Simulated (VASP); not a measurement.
## In4Hg2Se8S (a cell with a defect): single point with PBE

In4Hg2Se8S (a cell with a defect):

```
Se Hg In S
1.0
    -2.92454    2.91098    5.99273
     5.84027    0.00560   -0.00703
     2.93573    8.68818   -5.96539
Se Hg In S
8 2 4 1
Direct
  0.28818 0.35340 0.04078
  0.83281 0.44984 0.53566
  0.14509 0.09242 0.43762
  0.61378 0.07526 0.91298
  0.08938 0.84776 0.80925
  0.60289 0.84034 0.32055
  0.41594 0.65457 0.70996
  0.92957 0.63854 0.20800
  0.01446 0.00748 0.99393
  0.48119 0.99636 0.50400
  0.12574 0.22370 0.63802
  0.61954 0.23396 0.12267
  0.24888 0.48808 0.26383
  0.72193 0.49830 0.74441
  0.69159 0.61877 0.93706
```

The cell was built by a generator and needn't be a form met in nature.

```yaml
Program: VASP 6.6.1
Task: single point
Functional: PBE
Potentials_or_basis: VASP PAW PBE potentials, release 64 (Se, Hg, In_d, S)
Cutoff: 520 eV
k_mesh: 2 × 3 × 2
Occupations: fermi-dirac, width 0.1 eV
Spin: no spin polarisation
Dipole_correction: no
Further_INCAR_settings: LREAL = Auto; ALGO = Fast; EDIFF = 1e-06; NBANDS = 78
```

The pressure is 5.4 GPa and the largest force is 4.181 eV/Å. The band gap on the k mesh is none (metal or under the smearing width).

Forces on the atoms (eV/Å):
```
Se   3.106  2.426  1.397
Se  -0.720  0.185 -0.585
Se  -0.476 -0.545 -0.107
Se  -0.696  0.578  0.147
Se  -0.968  0.449  0.311
Se   0.332 -0.153 -0.200
Se  -0.705 -0.489 -0.430
Se  -0.626  0.930 -0.300
Hg  -1.912 -1.810 -2.426
Hg   0.149 -0.045  1.122
In   1.808 -0.718  0.261
In  -0.399  0.519 -0.191
In   0.396 -0.815  0.458
In  -0.614 -0.782  1.251
S    1.325  0.271 -0.708
```

Stress tensor (GPa, compression positive):
```
 5.07  0.23  2.00
 0.23  5.39 -0.28
 2.00 -0.28  5.67
```

Levels at points of the mesh, in eV from the Fermi level:
| k point | band 63 | band 64 | band 65 | band 66 | band 67 | band 68 |
| --- | --- | --- | --- | --- | --- | --- |
| (0.00, 0.00, 0.00) | -0.64 | -0.35 | 0.06 | 0.14 | 0.89 | 1.64 |
| (0.50, 0.00, 0.00) | -1.05 | -0.36 | 0.14 | 0.87 | 1.46 | 1.54 |
| (0.00, 0.00, 0.50) | -0.88 | -0.49 | -0.01 | 0.89 | 1.20 | 1.44 |
| (0.50, 0.00, 0.50) | -1.17 | -0.24 | 0.22 | 0.81 | 1.15 | 1.22 |

It took 9.1 min on 1 thread of Intel(R) Xeon(R) Platinum 8488C (Sapphire Rapids), on a shared host, peak memory 0.59 GiB.

Caveat: the k mesh is coarse (spacing up to 0.48 Å⁻¹), so the values aren't converged. The run has no spin-orbit coupling, so splittings on Hg are missing.
